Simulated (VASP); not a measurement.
Mn (space group Fm-3m): the measured cell of entry 1534895 of the Crystallography Open Database is

```cif
data_Mn4
_chemical_formula_sum 'Mn4'
_space_group_name_H-M_alt 'Fm-3m'
_space_group_IT_number 225
_space_group_name_Hall '-F 4 2 3'
_cell_length_a 3.49000
_cell_length_b 3.49000
_cell_length_c 3.49000
_cell_angle_alpha 90.000
_cell_angle_beta 90.000
_cell_angle_gamma 90.000
loop_
_atom_site_label
_atom_site_type_symbol
_atom_site_symmetry_multiplicity
_atom_site_Wyckoff_symbol
_atom_site_fract_x
_atom_site_fract_y
_atom_site_fract_z
_atom_site_occupancy
Mn1 Mn 4 a 0.00000 0.00000 0.00000 1
```
(The calculation used a cell of 1 atom; values per cell refer to that cell.)

Computed with r2SCAN meta-GGA, VASP's PBE PAW potentials (set 64) (plane waves; VASP). Settings: 400 eV cut-off, 20×20×20 Γ-centred mesh, tetrahedra with Blöchl corrections, potentials Mn_pv.

The calculation is for a static lattice at zero pressure; the measurement, whose temperature isn't given here, holds thermal and zero-point expansion. The entry's conditions were not checked, so it may have been measured under pressure.

The moments were started parallel, and other spin orders were not tried in this run.

Problem. How far does the relaxed conventional cell lie from the measured one?

Solution. 
|  | measured | computed | difference |
|---|---|---|---|
| a (Å) | 3.490 | 3.504 | +0.4 % |
| V (Å³/atom) | 10.63 | 10.75 | +1.2 % |

The structure comes from a measured Mn entry (Fm-3m) of the Crystallography Open Database, whose conditions weren't checked. It was relaxed first. Symmetry was kept, so distortions that lower it aren't found.
